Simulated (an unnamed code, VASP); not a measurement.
# Si31O64 (V_Si) in two plane-wave programs

Aim: how closely do two programs agree when they are given the same cell, functional and k mesh? The cell is taken from a series of runs on this material, whose earlier steps may have relaxed, scaled, displaced or heated it; both programs get it as it stands.

Main program and level: unnamed code; plane waves, with VASP 6.6.1 beside it; r2SCAN.

### 1. The starting structure

The cell holds 95 atoms: 31 Si and 64 O. Cell: a = 9.926 Å, b = 9.926 Å, c = 11.836 Å, α = 53.4°, β = 53.4°, γ = 73.2°. It derives from SiO2 (SiO2 (P4_2/mnm)). Nearest the centre at fractional (0.500, 0.500, 0.500): O84 at 1.90 Å, O86 at 1.90 Å, O82 at 1.90 Å, O45 at 1.90 Å, O47 at 1.90 Å, O88 at 1.91 Å, Si26 at 2.53 Å, Si6 at 2.54 Å. The cell carries charge −3.

### 2. The unnamed code: single point, r2SCAN

The unnamed code runs on its PAW soft_1 files.

A single point takes one fixed geometry, so differences don't come from the geometry; what else differs is listed under the comparison.

File input.yaml:

```yaml
crystal:
  checkpoint: "../qm3_M1.relax.run"
  host: checkpoint
total_charge: -3
basis:
  ecutwfc: 500
  xc_grid: 2
hamiltonian:
  xc: r2scan
  pseudopotentials: { kind: paw, paw: { folder: soft_1 } }
kpoints:
  mp_grid: { grid: [2, 2, 2], shift: [0.5, 0.5, 0.5] }
magnetization:
  spin_polarized: true
  initial_magnetization: 1
  spin_locking: { lock_magnetization: hard }
scf:
  occupations: { method: fermi_dirac, width: 0.01 }
  max_iter: 80
output:
  forces: true
  eigenvalues: true
  charged_corrections:
    epsilon: [3.41, 3.41, 3.58]
    static_epsilon: [11.6, 11.6, 9.01]
    defect_position: [0.5, 0.5, 0.5]
  eigenstates: { localisation: true }
  populations: true
  efg: {}
checkpoint:
  read: "../qm3_M1.relax.run"
  write: "../qm3_M1.point.run"
  compress: false
  write_wavefunctions: false
  write_every: 100000
```

Run with:

```console
dft run input.yaml --threads 4 --pin off --max-ram 15073MiB --backend cpu --events-out ev --progress --plain --runs-dir out
```

Numbers of over 12 decimals in the logs are rounded to 6 here.

What it wrote:

```text
Warning: This run holds its total moment fixed (magnetization.spin_locking.lock_magnetization: hard) and mixes its density by anderson or broyden (scf.mixing.algorithm, typed or taken by auto). Slabs with a fixed moment have converged under broyden above another state at the same moment, at the default mixing steps and at smaller ones, and under scf.lower_state_search: standard, light or off a state that such a mixer [...]
crystal.checkpoint: the structure is that of <dir>, a `relax` run, at its step 8: its result, under r2scan at a charge of -3 e; 95 atoms read, 0 with a starting moment; crystal.structure_sha256 for this input is
Engine: dft, aarch64-unknown-linux-gnu
Pseudopotentials: kind: paw
Pseudopotential: Si, paw, valence charge 4, recommended cutoff 500 eV (meta_gga), soft_1/Si.paw
Pseudopotential: O, paw, valence charge 6, recommended cutoff 500 eV (meta_gga), soft_1/O.paw
Functional definition: r2SCAN
  parameter k0 = 0.174
  parameter k1 = 0.065
  parameter a1 = 4.9479
  exchange = r2scan_x(k0 = k0, k1 = k1, a1 = a1)
  correlation = r2scan_c
Crystal: 95 atoms, lattice volume = 747.688 Å³
Basis set: ecut = 500 eV, 18959 PW (Γ), exchange–correlation on 150×150×180 points (8 copies of the dense FFT grid, shifted against one another)
Bands: 351, of which v1, the nominal top of the filled ones, is band 256 counted from 1 (255 counted from 0)
Symmetry: 1 space group operations
Space group: P1 (ITA 1), of the structure as read, at distance tolerance 9.1e-5 Å
Magnetic group: BNS 1.1 (UNI 1), of the structure as read, at distance tolerance 9.1e-5 Å
k-points: 4 of 8 (time reversal used)
Non-local potential: Si, projectors of the file, l = 0: 2, l = 1: 2, l = 2: 1
Non-local potential: O, projectors of the file, l = 0: 2, l = 1: 2, l = 2: 1
PAW form: soft (Blöchl's): semilocal exchange-correlation on the pseudo side does not see the compensation charge
PAW frozen core: Si, regenerated for the run's functional (the file was generated under x = pbe(κ = 0.804, μ = 0.219515), c = pbe(β = 0.066725))
PAW frozen core: O, regenerated for the run's functional (the file was generated under x = pbe(κ = 0.804, μ = 0.219515), c = pbe(β = 0.066725))
PAW one-centre angular grid: Si, 302 points (default); XC on 160 Gauss nodes
PAW one-centre angular grid: O, 302 points (default); XC on 160 Gauss nodes
Initial density: read from a saved state, or passed on in memory by an earlier SCF of this step, an earlier step, the calling program or the single point that the run made first
Stability of the state it starts from, as read at its close in the collinear treatment: not read, because the mixer in use, unlike msr1, does not test its closes by its own steps (another_mixer); its run was given moments
Starting moments: Σ|m| = 1 μB on 95 of 95 sites; this step starts from the density that it was given
Initial wavefunctions: pseudopotential atomic-orbital guess — the wavefunctions supplied were not used: k-point sampling differs
Functional: x = r2scan, c = r2scan; τ floored in thin density (d = 2e-4 eV/Å³)
iter 1 solved again at ethr=3.33e-6 eV; its pass at ethr=3.10e-3 eV (dr2=1.70e-2 eV) is discarded
SCF iter   1: F=—  HF=-56266.029899 eV  |F-HF|=—  |Δ(HF+E_count)|=         —  Δρ=1.62e-3 (↑2.22e-4 ↓1.62e-3)  dr2=1.79e-2  dr2_τ=2.59e-4  dr2_m=4.59e-3  M=1.000 μB ∫|m|=1.140 μB  β_m=1.20  ethr=3.33e-6  ⟨swp⟩=14.0  Hψ=27253  notcnv=0  defer=59
preconditioner: auto → Kerker (q_TF=auto, 2.561 Å⁻¹)  [metal: Δε(μ)=0.022 eV  Ē_g=19.986 eV  σ=0.010 eV  W_gap=0.50  n_scr=200 (ndim 8)  ℏωp=30.7 eV  f_vac=0.001  D(μ)=9.72/eV (n_scr^D=46)]
spin=Collinear: Kerker preconditioning applied to the charge; magnetization (m = ρ↑ − ρ↓) channel mixes plain (no charge-response kernel on spin).
SCF iter   2: F=—  HF=-56266.031712 eV  |F-HF|=—  |Δ(HF+E_count)|=   1.81e-3  Δρ=1.24e-3 (↑6.00e-4 ↓1.24e-3)  dr2=1.68e-2  dr2_τ=6.46e-5  dr2_m=8.84e-4  M=1.000 μB ∫|m|=1.132 μB  β_m=1.20  ethr=3.33e-6  ⟨swp⟩=2.0  Hψ=4888  notcnv=0  defer=375  κ⁻¹=1.0e0(r=1)
preconditioner: auto → Resta (q_TF=auto, 2.561 Å⁻¹)  ε∞=3.4  [insulator: Δε(μ)=0.034 eV  Ē_g=19.987 eV  σ=0.010 eV  W_gap=0.70  n_scr=200 (ndim 8)  ℏωp=30.7 eV  f_vac=0.001  D(μ)=6.58/eV (n_scr^D=18)  ε∞_Penn≈3.4]
spin=Collinear: Resta preconditioning applied to the charge; magnetization (m = ρ↑ − ρ↓) channel mixes plain (no charge-response kernel on spin).
[...]
k-point 3 ↓: bands = [... 252 lower, 9.6133, 9.7212, 9.7455, 9.9011, 17.0387, 17.6812, 17.9274, 18.0120, ... 91 higher]
--- Löwdin populations: 95 sites ---
  site symbol       q [e]    m [muB]
     0     Si      2.3706    -0.0004
     1     Si      2.3657    -0.0004
     2     Si      2.3600    -0.0006
     3     Si      2.3520    -0.0033
     4      O      6.7465     0.0006
     5      O      6.7480     0.0018
     6      O      6.7463     0.0013
     7      O      6.7483     0.0018
     8      O      6.7523     0.0032
     9      O      6.7508     0.0041
    10      O      6.7523     0.0032
    11      O      6.7508     0.0041
    12     Si      2.3671    -0.0004
    13     Si      2.3509    -0.0072
    14     Si      2.3597    -0.0007
    15     Si      2.3522    -0.0034
    16      O      6.7463     0.0013
    17      O      6.7378     0.0157
    18      O      6.7465     0.0006
    19      O      6.7373     0.0160
    20      O      6.7579     0.0023
    21      O      6.7504     0.1191
    22      O      6.7579     0.0023
    23      O      6.7504     0.1191
[...]
87      O      6.7418     0.1013
    88      O      6.7483     0.0019
    89      O      6.7512     0.0067
    90      O      6.7480     0.0018
    91      O      6.7508     0.0041
    92      O      6.7523     0.0032
    93      O      6.7508     0.0041
    94      O      6.7523     0.0032
  spilling = 0.012194 (of n_electrons = 511.000000)
```

It took 6.2 min on 4 threads of Arm Neoverse V2, shared host; peak memory 6.8 GiB.

### 3. VASP: single point, r2SCAN

The same cell, functional, mesh and smearing now go to VASP, with its own data sets.

Lines of VASP's logs that name or quote its potential files are left out.

File INCAR:

```
SYSTEM = Si31O64
PREC = Accurate
ENCUT = 580
EDIFF = 1E-06
NELM = 200
ISMEAR = -1
SIGMA = 0.01
LREAL = Auto
ALGO = Normal
METAGGA = R2SCAN
LASPH = .TRUE.
NELECT = 511
NBANDS = 322
ISPIN = 2
MAGMOM = -0 -0 -0 -0 -0 -0 -0 -0 -0 -0 -0 -0 -0 -0 -0 -0 -0 -0 -0 -0 -0 -0 -0 -0 -0 -0 -0 -0 -0 -0 -0 0 0 0 0 0 0 0 0 0 0.01 0 0.01 0 0.09 0 0.09 0.01 0.01 0.01 0 0 0 0.01 0.01 0.01 0 0.01 0.01 0 0 0.01 0.01 0.01 0.01 0.01 0 0.01 0.01 0 0 0.01 0 0.01 0.01 0.01 0.01 0 0 0.01 0.01 0.08 0.01 0.09 0 0.09 0 0.08 0 0.01 0 0 0 0 0
LORBIT = 11
LWAVE = .FALSE.
LCHARG = .FALSE.
ISIF = 2
ISYM = 0
NUPDOWN = 1
GGA_COMPAT = .FALSE.
LMIXTAU = .TRUE.
```

File POSCAR:

```
Si31O64
1.0
    0.0000000000      8.3695907132      5.3368094992
    8.3695907132      0.0000000000      5.3368094992
    8.3695907132      8.3695907132      0.0000000000
Si O
31 64
Direct
    0.9996668247      0.9995196448      0.0007607621
    0.2491512274      0.2490199415      0.2513162357
[... 1 atom line left out ...]
    0.3779808992      0.3778589596      0.3744072963
[... 1 atom line left out ...]
    0.2618789510      0.2617506244      0.7383861065
[... 1 atom line left out ...]
    0.3781417960      0.3780104418      0.8702892091
[... 1 atom line left out ...]
    0.2499455517      0.7490488348      0.2524885294
[... 1 atom line left out ...]
    0.3822856658      0.8679556578      0.3755688600
[... 1 atom line left out ...]
    0.2501129385      0.7492370431      0.7490570938
    0.1312538581      0.6168836547      0.6259608694
[... 2 atom lines left out ...]
    0.7491710698      0.2498359013      0.2524914689
[... 1 atom line left out ...]
    0.8680962836      0.3821385285      0.3755873341
[... 1 atom line left out ...]
    0.7493603082      0.2499968357      0.7490626242
    0.6170036794      0.1311172430      0.6259604055
[... 2 atom lines left out ...]
    0.7374762644      0.7373327299      0.2631269401
    0.6211572473      0.6210322140      0.1312913945
[... 2 atom lines left out ...]
    0.6213318434      0.6212277081      0.6271388153
[... 10 atom lines left out ...]
    0.2498722872      0.2497490000      0.9051614812
[... 1 atom line left out ...]
    0.2498398483      0.2496939300      0.5959510812
    0.0269588355      0.2204076622      0.8766338676
    0.2601644344      0.4680553993      0.6366260193
    0.2205534799      0.0268071804      0.8766403098
    0.4681840709      0.2600128168      0.6366722615
    0.0044118369      0.4983840397      0.1507938019
    0.2487110352      0.7506023205      0.4033817715
[... 4 atom lines left out ...]
    0.2203154418      0.5286050702      0.3759053758
    0.4707278572      0.7788752293      0.1252457104
[... 2 atom lines left out ...]
    0.9948666151      0.5006774151      0.8507731889
    0.2486127774      0.7504480940      0.5981556696
[... 2 atom lines left out ...]
    0.2202899023      0.5284529093      0.8763257569
    0.4705797648      0.7788610678      0.6256500280
    0.4985193193      0.0042856100      0.1507867913
    0.7507166827      0.2485851666      0.4033841334
[... 2 atom lines left out ...]
    0.5287314345      0.2201771503      0.3758947833
    0.7790212059      0.4706034770      0.1252211735
[... 5 atom lines left out ...]
    0.7505783675      0.2484799446      0.5981653699
    0.5285773184      0.2201491227      0.8763438211
    0.7789942899      0.4704534650      0.6256576218
[... 2 atom lines left out ...]
    0.4996185674      0.4995214336      0.1484960250
    0.7494844343      0.7493349545      0.4056050773
    0.4995320038      0.4993730656      0.3400493117
    0.7494416890      0.7493180312      0.0963863462
    0.5311327147      0.7390035613      0.3649253105
    0.7787763051      0.9722292509      0.1249249655
    0.7391563027      0.5309755084      0.3649049944
    0.9723626554      0.7786350896      0.1249227460
    0.4997960105      0.4996576467      0.6614765765
[... 1 atom line left out ...]
    0.4996596645      0.4995635035      0.8530503997
[... 4 atom lines left out ...]
    0.9718449999      0.7776447087      0.6256436589
```

File KPOINTS:

```
Points of the shifted mesh
8
Reciprocal
 0.2500000000  0.2500000000  0.2500000000 1
 0.2500000000  0.2500000000  0.7500000000 1
 0.2500000000  0.7500000000  0.2500000000 1
 0.2500000000  0.7500000000  0.7500000000 1
 0.7500000000  0.2500000000  0.2500000000 1
 0.7500000000  0.2500000000  0.7500000000 1
 0.7500000000  0.7500000000  0.2500000000 1
 0.7500000000  0.7500000000  0.7500000000 1
```

The projector-augmented-wave data sets are Si and O (PBE family, release 64).

Run with:

```console
export OMP_NUM_THREADS=3
mpirun -np 1 vasp_std
```

What it wrote:

```text
[banner, memory and clock lines left out]
running    1 mpi-ranks, on    1 nodes
[...]
Offloading initialized ...    1 GPUs detected
[...]
|                                                                             |
|               ----> ADVICE to this user running VASP <----                  |
|                                                                             |
|     You enforced a specific xc type in the INCAR file but a different       |
|     [... a line on the potential file left out ...]
|     I HOPE YOU KNOW WHAT YOU ARE DOING!                                     |
|                                                                             |

 LDA part: xc-table for (None), standard interpolation
 POSCAR, INCAR and KPOINTS ok, starting setup
[...]
entering main loop
       N       E                     dE             d eps       ncg     rms          rms(c)
DAV:   1     0.290670741122E+04    0.29067E+04   -0.31441E+05 10304   0.175E+03
DAV:   2    -0.924796792049E+03   -0.38315E+04   -0.37425E+04 12048   0.377E+02
DAV:   3    -0.112188666166E+04   -0.19709E+03   -0.19566E+03 12376   0.864E+01
DAV:   4    -0.112443953323E+04   -0.25529E+01   -0.25424E+01 12152   0.107E+01
DAV:   5    -0.112448033411E+04   -0.40801E-01   -0.40732E-01 11984   0.122E+00BRMIX: very serious problems
 the old and the new charge density differ
 old charge density:   508.00000 new  511.00000
    0.721E+01
DAV:   6    -0.890376448233E+03    0.23410E+03   -0.17876E+02 11760   0.241E+01    0.391E+01
DAV:   7    -0.893684210084E+03   -0.33078E+01   -0.33412E+01 12032   0.109E+01    0.146E+01
DAV:   8    -0.894317314725E+03   -0.63310E+00   -0.32113E+00 11888   0.389E+00    0.500E+00
DAV:   9    -0.894379413773E+03   -0.62099E-01   -0.52555E-01 11904   0.178E+00    0.149E+00
[...]
DAV:  15    -0.894412994327E+03   -0.94073E-05   -0.63005E-05 11968   0.159E-02    0.256E-02
DAV:  16    -0.894412995421E+03   -0.10943E-05   -0.26695E-05 11960   0.106E-02    0.160E-02
DAV:  17    -0.894412996024E+03   -0.60294E-06   -0.99014E-06 10408   0.649E-03
   1 F= -.89441300E+03 E0= -.89441200E+03  d E =-.199140E-02  mag=     1.0000
```

From OUTCAR (step 3):

```text
  FREE ENERGIE OF THE ION-ELECTRON SYSTEM (eV)
  ---------------------------------------------------
  free  energy   TOTEN  =      -894.4129960239 eV

  energy  without entropy=     -894.4110046205  energy(sigma->0) =     -894.41200032

 magnetization (x)
# of ion       s       p       d       tot
------------------------------------------
    1       -0.000  -0.000   0.000  -0.000
    2       -0.000  -0.000   0.000  -0.000
    3       -0.000  -0.000   0.000  -0.000
    4       -0.001  -0.001   0.000  -0.002
    5       -0.000  -0.000   0.000  -0.000
    6       -0.001  -0.002   0.000  -0.004
    7       -0.000  -0.000   0.000  -0.000
    8       -0.001  -0.001   0.000  -0.002
    9       -0.000  -0.000   0.000  -0.000
   10       -0.000  -0.000   0.000  -0.000
   11       -0.000  -0.000   0.000  -0.000
   12       -0.001  -0.001   0.000  -0.002
   13       -0.000  -0.000   0.000  -0.000
[...]
--------------------------------------------------
tot          0.008   0.879   0.000   0.887

[... 2 further parts left out ...]
[key lines of the parts left out:]
E-fermi :   7.5621
```

The run ends at a pressure of 10.56 GPa, with forces up to 0.20 eV/Å.

### 4. Side by side

Known differences besides the potentials themselves: VASP starts from the moments at which the unnamed code ended; VASP keeps PBE cores, the unnamed code makes them for the functional; the cutoff is 500 eV in the unnamed code and 580 eV in VASP (PREC = Accurate, projectors in real space); site moments are counted in spheres of each program's own size. Total energies have different zeros and are not compared.

Compared:

```
                             quantity  unnamed  VASP  difference
total moment, fixed by the input (μB)    1.00  1.00        0.00
                   moment on O45 (μB)    0.09  0.10       -0.01
                   moment on O86 (μB)    0.09  0.10       -0.01
                   moment on O84 (μB)    0.09  0.10       -0.01
                   moment on O47 (μB)    0.09  0.10       -0.01
                   moment on O88 (μB)    0.08  0.08       -0.01
                   moment on O82 (μB)    0.08  0.08       -0.01
```

Forces on 8 of the 95 atoms, those with the largest forces and the largest differences (eV/Å; atoms numbered as in POSCAR):

```
atom         unnamed x, y, z            VASP x, y, z
 Si8    0.043, 0.044, -0.102    0.047, 0.048, -0.156
Si12   -0.011, -0.150, 0.003   0.025, -0.186, -0.035
Si15    0.155, 0.007, -0.003    0.192, -0.029, 0.033
Si20   -0.153, -0.012, 0.001   -0.188, 0.024, -0.037
Si23     0.007, 0.158, 0.001    -0.027, 0.194, 0.036
Si27   -0.047, -0.046, 0.106   -0.051, -0.050, 0.160
 O82     0.071, 0.070, 0.004     0.116, 0.114, 0.006
 O88  -0.064, -0.064, -0.004  -0.109, -0.110, -0.005
```

The forces differ by 16 meV/Å r.m.s., which is 30.8 % of the r.m.s. force of 0.051 eV/Å (both taken over all components). The cell carries a charge of -3 e against a uniform background, so its pressure also hangs on how the neutralising background is counted, and in a defect's cell a gap may be the spacing between its levels.

### 5. What came out

```json
{
 "r.m.s. force difference (single point, r2SCAN)": "16 meV/Å"
}
```

In words: The r.m.s. force difference is 16 meV/Å (single point, r2SCAN), beyond the 12 meV/Å picked in this series as the mark of a large difference. What causes the difference of the single point, r2SCAN pair stays open here. How closely two codes agree says nothing of how well the functional describes the real material.

[Lines on the potential files, build, host, timing and source positions are cut from VASP's logs without a mark.]

[Logs are printed without paths, hosts, clocks, repeated set-up lines and the standing remarks that a program may print on its own settings, such as how far it seeks lower states.]

[Hosts, paths, dates, database ids (printed as entryN), source tags and the programs' standing remarks are cut or masked in the printed files.]

[VASP runs that did not converge can be left out without a line of their own.]
